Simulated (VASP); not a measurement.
Computed with LDA (Ceperley-Alder, Perdew-Zunger), VASP's LDA PAW potentials (set 64) (plane waves; VASP).

VASP ran on this input.

**POSCAR**
```
GaN
1.0
  3.2200980642   0.0000000000   0.0000000000
  0.0000000000   3.2200980642   0.0000000000
  0.0000000000   0.0000000000   4.3916289907
Ga N
2 2
Direct
  0.0000000000   0.0000000000   0.0000000000
  0.5000000000   0.5000000000   0.5000000000
  0.5000000000   0.0000000000   0.2500000000
  0.0000000000   0.5000000000   0.7500000000
```

File KPOINTS:
```
Automatic mesh
0
Gamma
7 7 5
0 0 0
```

INCAR:
```
SYSTEM=GaN
PREC=Accurate; ENCUT=620; LREAL=.False.
LASPH=.True.
EDIFF=1E-6; NELM=100; ALGO=Normal
LMAXMIX=4
ISMEAR=0; SIGMA=0.05
IBRION=2; NSW=30; ISIF=3
EDIFFG=-0.01
LWAVE=.False.; LCHARG=.False.
LATTICE_CONSTRAINTS=.FALSE. .FALSE. .TRUE.
```

POTCAR, in this order: Ga_d N (LDA.64 set). Program: vasp_std.

The run wrote:

OSZICAR:
```
       N       E                     dE             d eps       ncg     rms          rms(c)
DAV:   1     0.275281422382E+03    0.27528E+03   -0.20852E+04  1460   0.333E+03
DAV:   2     0.357094701971E+01   -0.27171E+03   -0.26336E+03  1448   0.545E+02
DAV:   3    -0.304388813799E+02   -0.34010E+02   -0.33473E+02  1482   0.156E+02
DAV:   4    -0.318786409410E+02   -0.14398E+01   -0.14355E+01  1820   0.327E+01
DAV:   5    -0.318993866934E+02   -0.20746E-01   -0.20738E-01  1484   0.373E+00    0.106E+01
DAV:   6    -0.278784280247E+02    0.40210E+01   -0.15289E+01  2390   0.588E+01    0.316E+00
DAV:   7    -0.279183521211E+02   -0.39924E-01   -0.14331E+00  1398   0.988E+00    0.254E+00
DAV:   8    -0.278832248294E+02    0.35127E-01   -0.34930E-01  2248   0.749E+00    0.106E+00
DAV:   9    -0.278578223997E+02    0.25402E-01   -0.11813E-01  2266   0.563E+00    0.322E-01
DAV:  10    -0.278590079010E+02   -0.11855E-02   -0.63023E-03  1634   0.884E-01    0.138E-01
DAV:  11    -0.278584627932E+02    0.54511E-03   -0.28036E-03  2172   0.995E-01    0.315E-02
DAV:  12    -0.278584928523E+02   -0.30059E-04   -0.30493E-04  1356   0.126E-01    0.368E-02
DAV:  13    -0.278585201085E+02   -0.27256E-04   -0.38409E-05  1928   0.760E-02    0.675E-02
DAV:  14    -0.278584837521E+02    0.36356E-04   -0.25318E-04  2240   0.219E-01    0.231E-02
DAV:  15    -0.278584863240E+02   -0.25719E-05   -0.16167E-05  1428   0.335E-02    0.250E-02
DAV:  16    -0.278584837359E+02    0.25881E-05   -0.21154E-06  1076   0.219E-02    0.167E-02
DAV:  17    -0.278584819299E+02    0.18060E-05   -0.60663E-06  1496   0.240E-02    0.481E-03
DAV:  18    -0.278584819017E+02    0.28176E-07   -0.16136E-06   902   0.112E-02
   1 F= -.27858482E+02 E0= -.27858482E+02  d E =-.278585E+02
       N       E                     dE             d eps       ncg     rms          rms(c)
DAV:   1    -0.278752394664E+02   -0.16758E-01   -0.31358E-01  1730   0.104E+01    0.822E-01
DAV:   2    -0.278646328911E+02    0.10607E-01   -0.42834E-02  1690   0.455E+00    0.417E-01
DAV:   3    -0.278607283993E+02    0.39045E-02   -0.65552E-03  2202   0.177E+00    0.100E-01
DAV:   4    -0.278604928645E+02    0.23553E-03   -0.18141E-03  1430   0.402E-01    0.370E-02
DAV:   5    -0.278604612986E+02    0.31566E-04   -0.11304E-04  1748   0.121E-01    0.192E-02
DAV:   6    -0.278604629973E+02   -0.16988E-05   -0.31935E-05  1846   0.532E-02    0.995E-03
DAV:   7    -0.278604601250E+02    0.28723E-05   -0.11000E-05  1256   0.297E-02    0.343E-03
DAV:   8    -0.278604601825E+02   -0.57541E-07   -0.92299E-07   850   0.959E-03
   2 F= -.27860460E+02 E0= -.27860460E+02  d E =-.197828E-02
       N       E                     dE             d eps       ncg     rms          rms(c)
DAV:   1    -0.278608885812E+02   -0.42846E-03   -0.81212E-03  1744   0.168E+00    0.132E-01
DAV:   2    -0.278606154788E+02    0.27310E-03   -0.11007E-03  1736   0.732E-01    0.668E-02
DAV:   3    -0.278605144549E+02    0.10102E-03   -0.16619E-04  2218   0.290E-01    0.159E-02
DAV:   4    -0.278605084108E+02    0.60441E-05   -0.47633E-05  1428   0.656E-02    0.597E-03
DAV:   5    -0.278605076333E+02    0.77743E-06   -0.26042E-06  1340   0.187E-02
   3 F= -.27860508E+02 E0= -.27860508E+02  d E =-.202573E-02
```

File OUTCAR:
```
------------------------ aborting loop because EDIFF is reached ----------------------------------------
  FORCE on cell =-STRESS in cart. coord.  units (eV):
  Direction    XX          YY          ZZ          XY          YZ          ZX
  --------------------------------------------------------------------------------------
  Total       -1.4555916     -1.4555916      0.0003472      0.0000000      0.0000000      0.0000000
  in kB      -51.5971433    -51.5971433      0.0123081      0.0000000      0.0000000      0.0000000
  external PRESSURE =     -34.3939929 kB  Pullay stress =       0.0000000 kB
  volume of cell :       45.20
      direct lattice vectors                 reciprocal lattice vectors
     3.220098064  0.000000000  0.000000000     0.310549549  0.000000000  0.000000000
     0.000000000  3.220098064  0.000000000     0.000000000  0.310549549  0.000000000
     0.000000000  0.000000000  4.358994003     0.000000000  0.000000000  0.229410731
  FREE ENERGIE OF THE ION-ELECTRON SYSTEM (eV)
  ---------------------------------------------------
  free  energy   TOTEN  =       -27.8605076333 eV

  energy  without entropy=      -27.8605076333  energy(sigma->0) =      -27.86050763

 reached required accuracy - stopping structural energy minimisation
```
(Selected blocks of OUTCAR.)

CONTCAR:
```
GaN
   1.00000000000000
     3.2200980642000001    0.0000000000000000    0.0000000000000000
     0.0000000000000000    3.2200980642000001    0.0000000000000000
     0.0000000000000000    0.0000000000000000    4.3589940033565533
  Ga              N
     2     2
Direct
     0.0000000000000000    0.0000000000000000    0.0000000000000000
     0.5000000000000000    0.5000000000000000    0.5000000000000000
     0.5000000000000000    0.0000000000000000    0.2500000000000000
     0.0000000000000000    0.5000000000000000    0.7500000000000000
```

The compound is GaN in the zinc blende structure, a metastable form; wurtzite is the usual one. This cell is a film held at an in-plane strain of +2 % and +2 %. Symmetry was kept, so distortions that lower it aren't found.
